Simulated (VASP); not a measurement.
All values below come from vdW-DF-cx, VASP's PBE PAW potentials (set 64) (plane waves; VASP). For the first row: Numerical set-up: 520 eV cut-off, 12×12×12 Γ-centred mesh, first-order Methfessel-Paxton smearing of 0.10 eV, potentials Ti_sv Co.

```tsv
system	energy (eV/atom)
TiCo (CsCl type)	-5.4118
Ti (hcp)	-5.1734
Co (hcp)	-4.8250
```

The references are the elements' solids at the same level; no temperature or zero-point terms are added.

Q: What is the formation energy per atom of TiCo?

A: The references average (1×(-5.1734) + 1×(-4.8250))/2 = -4.9992 eV, so the formation energy is -5.4118 − (-4.9992) = -0.413 eV/atom.
